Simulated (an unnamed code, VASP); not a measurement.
# Cross-check of AlGaN2 between VASP and the unnamed code, part 2 of 2

Wanted: the spread between two codes on one cell, functional and k mesh. Of the first pair: The structure shown is the start of the unnamed-code relaxation below; VASP solves that cell, so the two are compared at the walk's first step.

VASP 6.6.1 and the unnamed code.

So far: Set-up; the unnamed code: relaxation, LDA.

## Step 3: VASP: single point, LDA, start cell, pair 1

Level of this step: LDA; plane waves and PAW (Al, N, Ga_d) (VASP).

The same cell, functional (in two slightly different forms), mesh and smearing now go to VASP, with its own data sets.

Lines of VASP's logs that name or quote its potential files are left out.

The input, INCAR:

```
SYSTEM = AlGaN2
PREC = Accurate
ENCUT = 520
EDIFF = 1E-06
NELM = 120
ISMEAR = -1
SIGMA = 0.02
LREAL = .FALSE.
ALGO = Normal
GGA = PW92
NBANDS = 68
LORBIT = 11
LWAVE = .FALSE.
LCHARG = .FALSE.
ISIF = 2
LASPH = .TRUE.
GGA_COMPAT = .FALSE.
EFERMI = MIDGAP
KPAR = 4
```

The input, POSCAR:

```
AlGaN2
1.0
    3.0886330000      0.0000000000      0.0000000000
    0.0000000000      3.0886330000      0.0000000000
    0.0000000000      0.0000000000     18.0558080000
Al N Ga
4 8 4
Direct
    0.0000000000      0.0000000000      0.0000000000
    0.5000000000      0.5000000000      0.1209579765
    0.0000000000      0.0000000000      0.2419158976
    0.5000000000      0.5000000000      0.3628738742
    0.5000000000      0.0000000000      0.0604789883
    0.0000000000      0.5000000000      0.1814369094
    0.5000000000      0.0000000000      0.3023948859
    0.0000000000      0.5000000000      0.4233528070
    0.5000000000      0.0000000000      0.5483528070
    0.0000000000      0.5000000000      0.6773948859
    0.5000000000      0.0000000000      0.8064369094
    0.0000000000      0.5000000000      0.9354789329
    0.0000000000      0.0000000000      0.4838317953
    0.5000000000      0.5000000000      0.6128738742
    0.0000000000      0.0000000000      0.7419158976
    0.5000000000      0.5000000000      0.8709579211
```

The input, KPOINTS:

```
Automatic mesh
0
Gamma
8 8 2
0 0 0
```

The projector-augmented-wave data sets are Al, N and Ga_d (LDA family, release 64).

Run with:

```
> mpirun -np 4 vasp_std
```

Numbers of over 12 decimals in the logs are rounded to 6 here.

Log:

```text
[banner, memory and clock lines left out]
running    4 mpi-ranks, on    1 nodes
 distrk:  each k-point on    1 cores,    4 groups
 distr:  one band on    1 cores,    1 groups

 POSCAR found type information on POSCAR AlN Ga
 POSCAR found :  3 types and      16 ions
|                                                                             |
|               ----> ADVICE to this user running VASP <----                  |
|                                                                             |
|     You enforced a specific xc type in the INCAR file but a different       |
|     [... a line on the potential file left out ...]
|     I HOPE YOU KNOW WHAT YOU ARE DOING!                                     |
|                                                                             |

 LDA part: xc-table for (Slater(with rela. corr.)+PW92), standard interpolation
 POSCAR, INCAR and KPOINTS ok, starting setup
 FFT: planning ... GRIDC
 FFT: planning ... GRID_SOFT
 FFT: planning ... GRID
 WAVECAR not read
 entering main loop
       N       E                     dE             d eps       ncg     rms          rms(c)
DAV:   1     0.124998678480E+04    0.12500E+04   -0.43677E+04  7840   0.231E+03
DAV:   2     0.167728351372E+03   -0.10823E+04   -0.10028E+04  7104   0.688E+02
DAV:   3    -0.112687925686E+03   -0.28042E+03   -0.26686E+03  8216   0.226E+02
DAV:   4    -0.138578794301E+03   -0.25891E+02   -0.25581E+02  8724   0.736E+01
DAV:   5    -0.139672757017E+03   -0.10940E+01   -0.10905E+01  9400   0.153E+01    0.231E+01
DAV:   6    -0.121078667478E+03    0.18594E+02   -0.63074E+01 11236   0.564E+01    0.709E+00
DAV:   7    -0.121395698783E+03   -0.31703E+00   -0.77150E+00  8232   0.108E+01    0.545E+00
DAV:   8    -0.121194630711E+03    0.20107E+00   -0.93862E-01  9884   0.786E+00    0.140E+00
DAV:   9    -0.121140055418E+03    0.54575E-01   -0.23934E-01 11124   0.523E+00    0.493E-01
DAV:  10    -0.121141843422E+03   -0.17880E-02   -0.28749E-02  8184   0.982E-01    0.225E-01
DAV:  11    -0.121141974412E+03   -0.13099E-03   -0.36356E-03 10452   0.822E-01    0.767E-02
DAV:  12    -0.121141930899E+03    0.43513E-04   -0.66743E-04 10252   0.362E-01    0.429E-02
DAV:  13    -0.121141948205E+03   -0.17306E-04   -0.20657E-04  9452   0.839E-02    0.204E-02
DAV:  14    -0.121141947916E+03    0.28919E-06   -0.15172E-05  9580   0.519E-02    0.112E-02
DAV:  15    -0.121141947113E+03    0.80340E-06   -0.45452E-06  7868   0.379E-02
   1 F= -.12114195E+03 E0= -.12114195E+03  d E =0.000000E+00
```

OUTCAR, selected parts (step 3):

```text
ion  position               nearest neighbor table
   1  0.000  0.000  0.000-   5 1.89   5 1.89  12 1.93  12 1.93   2 3.09   2 3.09   2 3.09   2 3.09

  LATTYP: Found a simple tetragonal cell.
 ALAT       =     3.0886330000
 C/A-ratio  =     5.8458897512

 Subroutine GETGRP returns: Found  4 space group operations
 (whereof  4 operations were pure point group operations)

The static configuration has the point symmetry C_2v.

 Found     50 irreducible k-points:

   k-points           NKPTS =     50   k-points in BZ     NKDIM =     50   number of bands    NBANDS=     68

   dimension x,y,z NGX =    24 NGY =   24 NGZ =  140
   dimension x,y,z NGXF=    48 NGYF=   48 NGZF=  280

   ENCUT  =  520.0 eV  38.22 Ry    6.18 a.u.   5.74  5.74 33.57*2*pi/ulx,y,z

   NELECT =     104.0000    total number of electrons

 k-points in reciprocal lattice and weights: Automatic mesh
   0.00000000  0.00000000  0.00000000       0.008
   0.12500000  0.00000000  0.00000000       0.016
   0.00000000  0.12500000  0.00000000       0.016
   0.25000000  0.00000000  0.00000000       0.016
   0.00000000  0.25000000  0.00000000       0.016
   0.37500000  0.00000000  0.00000000       0.016
   0.00000000  0.37500000  0.00000000       0.016
   0.50000000  0.00000000  0.00000000       0.008
   0.00000000  0.50000000  0.00000000       0.008
[...]
-0.37500000  0.50000000  0.50000000       0.016
   0.50000000  0.50000000  0.50000000       0.008

 average (electrostatic) potential at core
       1 -70.6729       2 -70.7528       3 -70.7452       4 -70.7027       5 -60.7498
       6 -60.7320       7 -60.7274       8 -60.9624       9 -60.9002      10 -60.9058
      11 -60.9036      12 -60.6579      13 -63.8329      14 -63.6684      15 -63.6652
      16 -63.6901

 E-fermi :   7.2216

 k-point     1 :       0.0000    0.0000    0.0000
  band No.  band energies     occupation
    ...
     48       5.4138      2.00000
     49       5.4429      2.00000
     50       5.5452      2.00000
     51       6.0211      2.00000
     52       6.0312      2.00000
     53       8.4521      0.00000
     54       8.5692      0.00000
     55       9.5632      0.00000
     56       9.7723      0.00000
     57       9.9293      0.00000
    ...

 k-point     2 :       0.1250    0.0000    0.0000
  band No.  band energies     occupation
    ...
     48       5.0697      2.00000
     49       5.4344      2.00000
     50       5.4811      2.00000
     51       5.5314      2.00000
     52       6.0026      2.00000
     53       9.1457      0.00000
     54       9.2125      0.00000
     55      10.1115      0.00000
     56      10.1186      0.00000
     57      10.3353      0.00000
    ...

 k-point     3 :       0.0000    0.1250    0.0000
  band No.  band energies     occupation
    ...
     48       5.0573      2.00000
     49       5.4600      2.00000
     50       5.4634      2.00000
     51       5.5510      2.00000
     52       6.0124      2.00000
     53       9.1419      0.00000
     54       9.2362      0.00000
     55      10.0978      0.00000
     56      10.1505      0.00000
     57      10.3154      0.00000
    ...

  Total       -0.1315675      0.3380099     -5.5823347      0.0000000      0.0000000      0.0000000
  in kB       -1.2237975      3.1440576    -51.9250485      0.0000000      0.0000000      0.0000000
  external PRESSURE =     -16.6682628 kB  Pullay stress =       0.0000000 kB

  energy-cutoff  :      520.00
  volume of cell :      172.25
      direct lattice vectors                 reciprocal lattice vectors
     3.088633000  0.000000000  0.000000000     0.323767829  0.000000000  0.000000000
     0.000000000  3.088633000  0.000000000     0.000000000  0.323767829  0.000000000
     0.000000000  0.000000000 18.055808000     0.000000000  0.000000000  0.055383841

 POSITION                                       TOTAL-FORCE (eV/Angst)
 -----------------------------------------------------------------------------------
      0.00000      0.00000      0.00000         0.000000      0.000000     -1.222065
      1.54432      1.54432      2.18399         0.000000      0.000000      0.011620
      0.00000      0.00000      4.36799         0.000000      0.000000      0.010124
      1.54432      1.54432      6.55198         0.000000      0.000000      0.037638
      1.54432      0.00000      1.09200         0.000000      0.000000     -0.003381
      0.00000      1.54432      3.27599         0.000000      0.000000     -0.007464
      1.54432      0.00000      5.45998         0.000000      0.000000      0.027799
      0.00000      1.54432      7.64398         0.000000      0.000000     -1.118734
      1.54432      0.00000      9.90095         0.000000      0.000000      0.051931
      0.00000      1.54432     12.23091         0.000000      0.000000     -0.003365
      1.54432      0.00000     14.56087         0.000000      0.000000     -0.019070
      0.00000      1.54432     16.89083         0.000000      0.000000      1.016171
      0.00000      0.00000      8.73597         0.000000      0.000000      1.218181
      1.54432      1.54432     11.06593         0.000000      0.000000     -0.000192
      0.00000      0.00000     13.39589         0.000000      0.000000      0.004344
      1.54432      1.54432     15.72585         0.000000      0.000000     -0.003535
 -----------------------------------------------------------------------------------
    total drift:                                0.000000     -0.000000     -0.002177

  FREE ENERGIE OF THE ION-ELECTRON SYSTEM (eV)
  ---------------------------------------------------
  free  energy   TOTEN  =      -121.1419471127 eV

  energy  without entropy=     -121.1419471127  energy(sigma->0) =     -121.14194711

 total charge
# of ion       s       p       d       tot
------------------------------------------
    1        0.374   0.440   0.000   0.814
    2        0.377   0.457   0.000   0.833
    3        0.377   0.457   0.000   0.833
    4        0.379   0.457   0.000   0.836
    5        1.211   2.607   0.000   3.818
    6        1.211   2.609   0.000   3.819
    7        1.211   2.609   0.000   3.819
    8        1.210   2.584   0.000   3.794
    9        1.209   2.510   0.000   3.719
   10        1.210   2.507   0.000   3.716
   11        1.209   2.507   0.000   3.716
   12        1.208   2.534   0.000   3.742
   13        0.807   0.986  10.216  12.009
   14        0.804   0.942  10.193  11.938
   15        0.804   0.941  10.193  11.938
   16        0.800   0.940  10.193  11.934
--------------------------------------------------
tot         14.398  26.086  40.795  81.279

[... 3 further parts left out ...]
```

The run ends at a pressure of -1.67 GPa, with forces up to 1.2 eV/Å.

## Step 4: Comparison

Known differences besides the potentials themselves: the cutoff is 420 eV in the unnamed code and 520 eV in VASP; VASP's log shows a relativistic correction to its local exchange, the unnamed code's none. Total energies have different zeros and are not compared.

Forces on 7 of the 16 atoms, those with the largest forces and the largest differences (eV/Å; atoms numbered as in POSCAR):

```tsv
atom	unnamed code x, y, z	VASP x, y, z
Al1	0.000, 0.000, -1.220	0.000, 0.000, -1.222
Al4	0.000, 0.000, 0.042	0.000, 0.000, 0.038
N7	0.000, 0.000, 0.026	0.000, 0.000, 0.028
N8	0.000, 0.000, -1.077	0.000, 0.000, -1.119
N9	0.000, 0.000, 0.052	0.000, 0.000, 0.052
N12	0.000, 0.000, 0.979	0.000, 0.000, 1.016
Ga13	0.000, 0.000, 1.205	0.000, 0.000, 1.218
```

The forces differ by 8.3 meV/Å r.m.s., which is 2.5 % of the r.m.s. force of 0.331 eV/Å (both taken over all components).

## Step 5: unnamed code: relaxation, LDA

This run makes the geometry at which the two programs are then compared. The cell compared in this pair holds 169.00 Å³, against 172.25 Å³ for the pair before.

The structure compared here is the end of the unnamed-code relaxation.

This is the run of step 2 again, met here at its other cell.

## Step 6: VASP: single point, LDA, cell relaxed in part, pair 2

The same cell, functional (in two slightly different forms), mesh and smearing now go to VASP, with its own data sets.

Changes to INCAR since step 3:

```diff
@@ -2,3 +2,3 @@
 PREC = Accurate
-ENCUT = 520
+ENCUT = 600
 EDIFF = 1E-06
```

The input, POSCAR:

```
AlGaN2
1.0
    3.0886333121      0.0000000000      0.0000000000
    0.0000000000      3.0886333121      0.0000000000
    0.0000000000      0.0000000000     17.7160048073
Al N Ga
4 8 4
Direct
    0.0000000000      0.0000000000      0.9969361903
    0.5000000000      0.5000000000      0.1185509915
    0.0000000000      0.0000000000      0.2402808569
    0.5000000000      0.5000000000      0.3618956581
    0.5000000000      0.0000000000      0.0576844241
    0.0000000000      0.5000000000      0.1794159242
    0.5000000000      0.0000000000      0.3011474243
    0.0000000000      0.5000000000      0.4220368088
    0.5000000000      0.0000000000      0.5510693523
    0.0000000000      0.5000000000      0.6794159242
    0.5000000000      0.0000000000      0.8077624961
    0.0000000000      0.5000000000      0.9367950396
    0.0000000000      0.0000000000      0.4867863195
    0.5000000000      0.5000000000      0.6152338238
    0.0000000000      0.0000000000      0.7435980246
    0.5000000000      0.5000000000      0.8720455289
```

KPOINTS is that of step 3.

Run with:

```
> mpirun -np 4 vasp_std
```

Log:

```text
[banner, memory and clock lines left out]
running    4 mpi-ranks, on    1 nodes
[...]
[... a notice as in an earlier step ...]

 LDA part: xc-table for (Slater(with rela. corr.)+PW92), standard interpolation
 POSCAR, INCAR and KPOINTS ok, starting setup
[...]
entering main loop
       N       E                     dE             d eps       ncg     rms          rms(c)
DAV:   1     0.135037299861E+04    0.13504E+04   -0.47867E+04  4756   0.256E+03
DAV:   2     0.212068297763E+03   -0.11383E+04   -0.10538E+04  4120   0.754E+02
DAV:   3    -0.108657560189E+03   -0.32073E+03   -0.30334E+03  4924   0.246E+02
DAV:   4    -0.138783743078E+03   -0.30126E+02   -0.29725E+02  5036   0.806E+01
[...]
DAV:  14    -0.121281639068E+03    0.47043E-06   -0.30479E-05  5820   0.141E-01    0.142E-02
DAV:  15    -0.121281637878E+03    0.11895E-05   -0.85173E-06  5508   0.337E-02    0.454E-03
DAV:  16    -0.121281637952E+03   -0.74333E-07   -0.47557E-06  4344   0.235E-02
   1 F= -.12128164E+03 E0= -.12128164E+03  d E =0.000000E+00
```

From OUTCAR (step 6):

```text
  Total        3.0142868      3.0142868      0.6698855      0.0000000      0.0000000      0.0000000
  in kB       28.5756860     28.5756860      6.3505698      0.0000000      0.0000000      0.0000000
  external PRESSURE =      21.1673139 kB  Pullay stress =       0.0000000 kB

 POSITION                                       TOTAL-FORCE (eV/Angst)
 -----------------------------------------------------------------------------------
      0.00000      0.00000     17.66173         0.000000      0.000000      0.003431
      1.54432      1.54432      2.10025         0.000000      0.000000      0.000410
      0.00000      0.00000      4.25682         0.000000      0.000000     -0.000410
      1.54432      1.54432      6.41135         0.000000      0.000000     -0.003431
      1.54432      0.00000      1.02194         0.000000      0.000000     -0.000352
      0.00000      1.54432      3.17853         0.000000      0.000000     -0.000000
      1.54432      0.00000      5.33513         0.000000      0.000000      0.000352
      0.00000      1.54432      7.47681         0.000000      0.000000     -0.030843
      1.54432      0.00000      9.76275         0.000000      0.000000     -0.000647
      0.00000      1.54432     12.03654         0.000000      0.000000     -0.000000
      1.54432      0.00000     14.31032         0.000000      0.000000      0.000647
      0.00000      1.54432     16.59627         0.000000      0.000000      0.030843
      0.00000      0.00000      8.62391         0.000000      0.000000     -0.002595
      1.54432      1.54432     10.89949         0.000000      0.000000     -0.000232
      0.00000      0.00000     13.17359         0.000000      0.000000      0.000232
      1.54432      1.54432     15.44916         0.000000      0.000000      0.002595
 -----------------------------------------------------------------------------------
    total drift:                                0.000000     -0.000000      0.000035

  FREE ENERGIE OF THE ION-ELECTRON SYSTEM (eV)
  ---------------------------------------------------
  free  energy   TOTEN  =      -121.2816379525 eV

  energy  without entropy=     -121.2816379525  energy(sigma->0) =     -121.28163795

[... 3 further parts left out ...]
[key lines of the parts left out:]
E-fermi :   7.3452
```

The run ends at a pressure of 2.12 GPa, with forces up to 0.031 eV/Å.

## Step 7: Differences

What differs besides the data sets and the points named for the pairs above, as far as they apply: the cutoff is 420 eV in the unnamed code and 600 eV in VASP; the unnamed code's pressure holds a Pulay correction, VASP's none. Total energies have different zeros and are not compared.

Both answers:

```tsv
quantity	unnamed code	VASP	difference
pressure (GPa)	1.50	2.12	-0.62
gap on the k mesh (eV)	2.695	2.707	-0.011
```

The largest component of a force difference here is 31 meV/Å. A gap on the mesh is an upper bound, since the band edges may lie between its points.

## Step 8: Outcome

```yaml
r_m_s_force_difference_single_point_lda_start_cell_pair_1: 2.5 % of the r.m.s. force
difference_in_gap_on_the_k_mesh_single_point_lda_cell_relaxed_in_part_pair_2: -0.011 eV
r_m_s_force_difference_single_point_lda_cell_relaxed_in_part_pair_2: 6.3 meV/Å
difference_in_pressure_single_point_lda_cell_relaxed_in_part_pair_2: -0.62 GPa
```

The r.m.s. force difference is 2.5 % of the r.m.s. force (single point, LDA, start cell, pair 1), within the 3 % picked in this series as the mark of a large difference. How closely two codes agree says nothing of how well the functional describes the real material.

[Lines on the potential files, build, host, timing and source positions are cut from VASP's logs without a mark.]

[Logs are printed without paths, hosts, clocks, repeated set-up lines and the standing remarks that a program may print on its own settings, such as how far it seeks lower states.]

[Hosts, paths, dates, database ids (printed as entryN), source tags and the programs' standing remarks are cut or masked in the printed files.]

[VASP runs that did not converge can be left out without a line of their own.]
